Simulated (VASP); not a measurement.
# SrCd (Fm-3m) in VASP: a series of runs

The runs below take SrCd through single point, relaxation of cell and atoms, with PBE.

Everything below comes from runs of VASP 6.6.1. Logs are shortened: lines on timing, memory, paths and dates and some standing lists are left out, and cuts for length are marked.

**1. The cell of the first run**

It takes space group Fm-3m (No. 225, cubic). Conventional cell: a = 6.820 Å, b = 6.820 Å, c = 6.820 Å, α = 90.00°, β = 90.00°, γ = 90.00°. Within 4.5 Å of Sr (site symmetry m-3m) lie 6 Cd at 3.41 Å. Cd (site symmetry m-3m) has 6 Sr at 3.41 Å within 4.5 Å.

The cell was generated, and may not be a known phase.

**2. Single point, PBE**

File INCAR:

```
PREC = Accurate
ENCUT = 520
EDIFF = 1E-6
ISMEAR = 0
SIGMA = 0.1
LREAL = False
LASPH = True
NELM = 100
ALGO = Normal
ISIF = 2
LWAVE = False
LCHARG = False
GGA = PE
NBANDS = 18
```

File KPOINTS:

```
regular mesh
0
Gamma
  14 14 14
```

File POSCAR:

```
SrCd
1.0
    0.0000000000      3.4099464985      3.4099464985
    3.4099464985      0.0000000000      3.4099464985
    3.4099464985      3.4099464985      0.0000000000
Sr Cd
1 1
Direct
    0.0000000000      0.0000000000      0.0000000000
    0.5000000000      0.5000000000      0.5000000000
```

Potentials or basis: VASP PAW PBE potentials, release 64 (Sr_sv, Cd).

Started as:

```console
$ cat potpaw_PBE.64/Sr_sv/POTCAR potpaw_PBE.64/Cd/POTCAR > POTCAR
$ mpirun -np 1 vasp_std > vasp.out
```

OUTCAR:

```text
PREC = Accurate
   ENCUT = 520
   EDIFF = 1E-6
   ISMEAR = 0
   LREAL = False
   LASPH = True
   NELM = 100
   ISIF = 2
   GGA = PE

 ion  position               nearest neighbor table
   1  0.000  0.000  0.000-   2 3.41   2 3.41   2 3.41   2 3.41   2 3.41   2 3.41
   2  0.500  0.500  0.500-   1 3.41   1 3.41   1 3.41   1 3.41   1 3.41   1 3.41

  LATTYP: Found a face centered cubic cell.
 ALAT       =     6.8198929970

  Lattice vectors:

 A1 = (   0.0000000000,   3.4099464985,   3.4099464985)
 A2 = (   3.4099464985,   0.0000000000,   3.4099464985)
 A3 = (   3.4099464985,   3.4099464985,   0.0000000000)

Analysis of symmetry for initial positions (statically):
=====================================================================
 Subroutine PRICEL returns:
 Original cell was already a primitive cell.

 Routine SETGRP: Setting up the symmetry group for a
 face centered cubic supercell.

 Subroutine GETGRP returns: Found 48 space group operations
 (whereof 48 operations were pure point group operations)
 out of a pool of 48 trial point group operations.

The static configuration has the point symmetry O_h .

Analysis of symmetry for dynamics (positions and initial velocities):
=====================================================================
 Subroutine PRICEL returns:
 Original cell was already a primitive cell.

 Routine SETGRP: Setting up the symmetry group for a
 face centered cubic supercell.

 Subroutine GETGRP returns: Found 48 space group operations
 (whereof 48 operations were pure point group operations)
 out of a pool of 48 trial point group operations.

The dynamic configuration has the point symmetry O_h .

 Subroutine INISYM returns: Found 48 space group operations
 (whereof 48 operations are pure point group operations),
 and found     1 'primitive' translations

----------------------------------------------------------------------------------------

                                     Primitive cell

  volume of cell :      79.2999

  direct lattice vectors                    reciprocal lattice vectors
     0.000000000  3.409946499  3.409946499    -0.146629867  0.146629867  0.146629867
     3.409946499  0.000000000  3.409946499     0.146629867 -0.146629867  0.146629867
     3.409946499  3.409946499  0.000000000     0.146629867  0.146629867 -0.146629867

  length of vectors
     4.822392585  4.822392585  4.822392585     0.253970379  0.253970379  0.253970379

  position of ions in fractional coordinates (direct lattice)
     0.000000000  0.000000000  0.000000000
     0.500000000  0.500000000  0.500000000

  ion indices of the primitive-cell ions
   primitive index   ion index
                 1           1
                 2           2

----------------------------------------------------------------------------------------

 KPOINTS: regular mesh

Automatic generation of k-mesh.
 Grid dimensions read from file:
 generate k-points for:   14   14   14

 Generating k-lattice:

  Cartesian coordinates                     Fractional coordinates (reciprocal lattice)
    -0.010473562  0.010473562  0.010473562     0.071428571  0.000000000  0.000000000
     0.010473562 -0.010473562  0.010473562     0.000000000  0.071428571  0.000000000
     0.010473562  0.010473562 -0.010473562     0.000000000  0.000000000  0.071428571

  Length of vectors
     0.018140741  0.018140741  0.018140741

  Shift w.r.t. Gamma in fractional coordinates (k-lattice)
     0.000000000  0.000000000  0.000000000

 Subroutine IBZKPT returns following result:
 ===========================================

 Found    104 irreducible k-points:

 Following reciprocal coordinates:
            Coordinates               Weight
  0.000000  0.000000  0.000000      1.000000
  0.071429  0.000000  0.000000      8.000000
  0.142857  0.000000  0.000000      8.000000
  0.214286  0.000000  0.000000      8.000000
  0.285714  0.000000  0.000000      8.000000
  0.357143  0.000000  0.000000      8.000000
[... 16 lines left out ...]
  0.214286  0.142857  0.000000     24.000000
  0.285714  0.142857  0.000000     24.000000
 [... further k-points ...]
   k-points           NKPTS =    104   k-points in BZ     NKDIM =    104   number of bands    NBANDS=     18
   number of dos      NEDOS =    301   number of ions     NIONS =      2
   total plane-waves  NPLWV =  46656
   dimension x,y,z NGX =    36 NGY =   36 NGZ =   36
   dimension x,y,z NGXF=    72 NGYF=   72 NGZF=   72
   ions per type =               1   1
   NGX,Y,Z   is equivalent  to a cutoff of  12.41, 12.41, 12.41 a.u.
   NGXF,Y,Z  is equivalent  to a cutoff of  24.82, 24.82, 24.82 a.u.
 SYSTEM =  unknown system
   PREC   = accura    normal or accurate (medium, high low for compatibility)
   ISTART =      0    job   : 0-new  1-cont  2-samecut
   ICHARG =      2    charge: 1-file 2-atom 10-const
   ISPIN  =      1    spin polarized calculation?
   LNONCOLLINEAR =      F non collinear calculations
   LSORBIT =      F    spin-orbit coupling
   LASPH  =      T    aspherical Exc in radial PAW
   ENCUT  =  520.0 eV  38.22 Ry    6.18 a.u.   8.97  8.97  8.97*2*pi/ulx,y,z
   NELM   =    100;   NELMIN=  2; NELMDL= -5     # of ELM steps
   EDIFF  = 0.1E-05   stopping-criterion for ELM
   LREAL  =      F    real-space projection
   EDIFFG = 0.1E-04   stopping-criterion for IOM
   NSW    =      0    number of steps for IOM
   IBRION =     -1    ionic relax: 0-MD 1-quasi-New 2-CG
   NFREE  =      0    steps in history (QN), initial steepest desc. (CG)
   ISIF   =      2    stress and relaxation
   ISYM   =      2    0-nonsym 1-usesym 2-fastsym
   POTIM  = 0.5000    time-step for ionic-motion
   TEBEG  =    0.0;   TEEND  =   0.0 temperature during run
   PSTRESS=    0.0 pullay stress
   NELECT =      22.0000    total number of electrons
   NUPDOWN=      -1.0000    fix difference up-down
   EMIN   =  10.00;   EMAX   =-10.00  energy-range for DOS
   EFERMI =   0.00;   METHOD = LEGACY
   ISMEAR =     0;   SIGMA  =   0.10  broadening in eV -4-tet -1-fermi 0-gaus
   EFERMI_NEDOS =   21; number of points for ismear=-14 and -15
   IALGO  =     38    algorithm
   IMIX   =      4    mixing-type and parameters
     AMIX     =   0.40;   BMIX     =  1.00
     AMIX_MAG =   1.60;   BMIX_MAG =  1.00
  volume/ion in A,a.u.               =      39.65       267.57
  Fermi-wavevector in a.u.,A,eV,Ry     =   1.067722  2.017702 15.511051  1.140030
  Thomas-Fermi vector in A             =   2.203347
   LORBIT       =      0    0 simple, 1 ext, 2 COOP (PROOUT), +10 PAW based schemes
   GGA     = PE    functional components
   LHFCALC =     F    Hartree Fock is set to
   AEXX    =    0.0000 exact exchange contribution
   IVDW    =     0    specifies the selected vdW correction
   LEPSILON=     F    determine dielectric tensor
   LRPA    =     F    only Hartree local field effects (RPA)
 non-spin polarized calculation
 Gauss-broadening in eV      SIGMA  =   0.10
  energy-cutoff  :      520.00
  volume of cell :       79.30
 maximum number of plane-waves:      2164
   NGX = 17   NGY = 17   NGZ = 17

 number of electron      21.9999997 magnetization

 Free energy of the ion-electron system (eV)
  ---------------------------------------------------
  ext. energy  EPLUGINS =         0.00000000
  ---------------------------------------------------
  free energy    TOTEN  =        -2.71116501 eV

  energy without entropy =       -2.70302584  energy(sigma->0) =       -2.70709543

 E-fermi :   1.4702     XC(G=0):  -8.2584

 val. band max:        1.4392593598   @ k =   0.3571   0.2143   0.0714
 cond. band min:       1.4968177549   @ k =  -0.3571   0.2857   0.0714
 fundamental gap:      0.0575583951
 Fermi energy:         1.4702176082

 k-point     1 :       0.0000    0.0000    0.0000
  band No.  band energies     occupation
      1     -34.8062      2.00000
      2     -16.7772      2.00000
      3     -16.7772      2.00000
      4     -16.7772      2.00000
      5      -7.3962      2.00000
      6      -7.3962      2.00000
[... 10 lines left out ...]
     17       5.3265      0.00000
     18       5.3265      0.00000

 k-point     2 :       0.0714    0.0000    0.0000
  band No.  band energies     occupation
      1     -34.8061      2.00000
      2     -16.7805      2.00000
      3     -16.7778      2.00000
      4     -16.7778      2.00000
      5      -7.3936      2.00000
      6      -7.3936      2.00000
[... 10 lines left out ...]
     17       5.8310      0.00000
     18       5.8310      0.00000

 k-point     3 :       0.1429    0.0000    0.0000
  band No.  band energies     occupation
      1     -34.8057      2.00000
      2     -16.7898      2.00000
      3     -16.7797      2.00000
      4     -16.7797      2.00000
      5      -7.3864      2.00000
      6      -7.3864      2.00000
[... 10 lines left out ...]
     17       6.5637      0.00000
     18       6.5637      0.00000

 k-point     4 :       0.2143    0.0000    0.0000
  band No.  band energies     occupation
      1     -34.8052      2.00000
      2     -16.8031      2.00000
      3     -16.7823      2.00000
      4     -16.7823      2.00000
      5      -7.3760      2.00000
      6      -7.3760      2.00000
[... 10 lines left out ...]
     17       7.3196      0.00000
     18       7.3196      0.00000

 k-point     5 :       0.2857    0.0000    0.0000
  band No.  band energies     occupation
      1     -34.8046      2.00000
      2     -16.8178      2.00000
      3     -16.7853      2.00000
      4     -16.7853      2.00000
      5      -7.3649      2.00000
      6      -7.3649      2.00000
[... 10 lines left out ...]
     17       7.6443      0.00000
     18       7.9874      0.00000

 k-point     6 :       0.3571    0.0000    0.0000
  band No.  band energies     occupation
      1     -34.8040      2.00000
      2     -16.8310      2.00000
      3     -16.7879      2.00000
      4     -16.7879      2.00000
      5      -7.3552      2.00000
      6      -7.3552      2.00000
[... 307 lines left out ...]
 k-point    21 :      -0.0714    0.0714    0.0000
  band No.  band energies     occupation
      1     -34.8058      2.00000
      2     -16.7854      2.00000
      3     -16.7795      2.00000
      4     -16.7786      2.00000
      5      -7.3919      2.00000
      6      -7.3873      2.00000
[... 10 lines left out ...]
     17       5.6298      0.00000
     18       6.5035      0.00000

 k-point    22 :       0.1429    0.1429    0.0000
  band No.  band energies     occupation
      1     -34.8055      2.00000
      2     -16.7911      2.00000
      3     -16.7816      2.00000
      4     -16.7816      2.00000
      5      -7.3917      2.00000
      6      -7.3788      2.00000
[... 10 lines left out ...]
     17       5.9283      0.00000
     18       6.2357      0.00000

 k-point    23 :       0.2143    0.1429    0.0000
  band No.  band energies     occupation
      1     -34.8051      2.00000
      2     -16.7995      2.00000
      3     -16.7840      2.00000
      4     -16.7839      2.00000
      5      -7.3873      2.00000
      6      -7.3720      2.00000
[... 10 lines left out ...]
     17       6.3115      0.00000
     18       6.8322      0.00000

 k-point    24 :       0.2857    0.1429    0.0000
  band No.  band energies     occupation
      1     -34.8046      2.00000
      2     -16.8108      2.00000
      3     -16.7869      2.00000
      4     -16.7868      2.00000
      5      -7.3793      2.00000
      6      -7.3650      2.00000
[... 10 lines left out ...]
     17       6.7734      0.00000
     18       7.5058      0.00000

 [... further k-points ...]
[... 5 lines left out ...]
  --------------------------------------------------------------------------------------
  -------------------------------------------------------------------------------------
  Total        0.0405241      0.0405241      0.0405241      0.0000000      0.0000000      0.0000000
  in kB        0.8187500      0.8187500      0.8187500      0.0000000      0.0000000      0.0000000
  external PRESSURE =       0.8187500 kB  Pullay stress =       0.0000000 kB

 VOLUME and BASIS-vectors are now :
 -----------------------------------------------------------------------------
  energy-cutoff  :      520.00
  volume of cell :       79.30
      direct lattice vectors                 reciprocal lattice vectors
     0.000000000  3.409946499  3.409946499    -0.146629867  0.146629867  0.146629867
     3.409946499  0.000000000  3.409946499     0.146629867 -0.146629867  0.146629867
     3.409946499  3.409946499  0.000000000     0.146629867  0.146629867 -0.146629867

 POSITION                                       TOTAL-FORCE (eV/Angst)
 -----------------------------------------------------------------------------------
      0.00000      0.00000      0.00000        -0.000000     -0.000000     -0.000000
      3.40995      3.40995      3.40995         0.000000      0.000000      0.000000
 -----------------------------------------------------------------------------------
    total drift:                                0.000000      0.000000      0.000000

  FREE ENERGIE OF THE ION-ELECTRON SYSTEM (eV)
  ---------------------------------------------------
  free  energy   TOTEN  =        -2.7111650129 eV

  energy  without entropy=       -2.7030258382  energy(sigma->0) =       -2.70709543
```

It took 76 s on 1 thread of AMD EPYC 9R45 (Zen 5), shared host; peak memory 0.28 GiB.

Results:

```yaml
Free_energy: -2.7112 eV
Pressure: 0.1 GPa
Band_gap_on_the_k_mesh: zero (bands 11 and 12 overlap by 2.86 eV)
```

Levels at points of the mesh, in eV from the Fermi level:
| k point | band 9 | band 10 | band 11 | band 12 | band 13 | band 14 |
| --- | --- | --- | --- | --- | --- | --- |
| (0.00, 0.00, 0.00) | -8.80 | -5.30 | 2.45 | 2.45 | 2.45 | 3.41 |
| (0.50, 0.00, 0.00) | -8.76 | -3.28 | -1.90 | 0.88 | 0.88 | 4.00 |
| (0.50, 0.50, 0.00) | -8.74 | -3.49 | -0.69 | 1.00 | 1.83 | 1.83 |

**3. Relaxation of cell and atoms, PBE**

File INCAR:

```
PREC = Accurate ; ENCUT = 600
EDIFF = 1E-7 ; ISMEAR = 0
SIGMA = 0.1 ; LREAL = False
LASPH = True ; NELM = 100
ALGO = Normal ; ISIF = 3
LWAVE = False ; LCHARG = False
GGA = PE ; IBRION = 2
NSW = 100 ; EDIFFG = -0.01
```

KPOINTS is that of step 2.

POSCAR is that of step 2.

Potentials or basis: VASP PAW PBE potentials, release 64 (Sr_sv, Cd).

Started as:

```console
$ cat potpaw_PBE.64/Sr_sv/POTCAR potpaw_PBE.64/Cd/POTCAR > POTCAR
$ mpirun -np 1 vasp_std > vasp.out
```

Run time: 2.4 min. Hardware: 1 thread of AMD EPYC 9R45 (Zen 5), shared host; peak memory 0.33 GiB.

It converged, with:

```
Free energy                           : -2.7108 eV
Relaxed volume                        : 39.73 Å³/atom
Relaxed cell                          : a = 4.826 Å, b = 4.826 Å, c = 4.826 Å, α = 60.00°, β = 60.00°, γ = 60.00°
Space group after relaxing (to 0.1 Å) : Fm-3m (No. 225)
Energy gained by relaxing             : 0.0 meV/atom
Ionic steps                           : 2
Pressure after relaxing               : 0.0 GPa
Band gap on the k mesh                : zero (bands 11 and 12 overlap by 2.85 eV)
```

Final structure:
```
Sr Cd
1.0
     0.00000    3.41225    3.41225
     3.41225    0.00000    3.41225
     3.41225    3.41225    0.00000
Sr Cd
1 1
Cartesian
  3.4123 0.0000 3.4123
  3.4122 3.4122 3.4122
```

Levels at points of the mesh, in eV from the Fermi level:
```
           k point  band 9  band 10  band 11  band 12  band 13  band 14
(0.00, 0.00, 0.00)   -8.80    -5.29     2.45     2.45     2.45     3.41
(0.50, 0.00, 0.00)   -8.76    -3.28    -1.90     0.88     0.88     3.99
(0.50, 0.50, 0.00)   -8.74    -3.49    -0.69     1.00     1.82     1.82
```

(Continued in part 2 of 2.)

The gap in the log of VASP goes by the Fermi energy; the results here count the filled bands.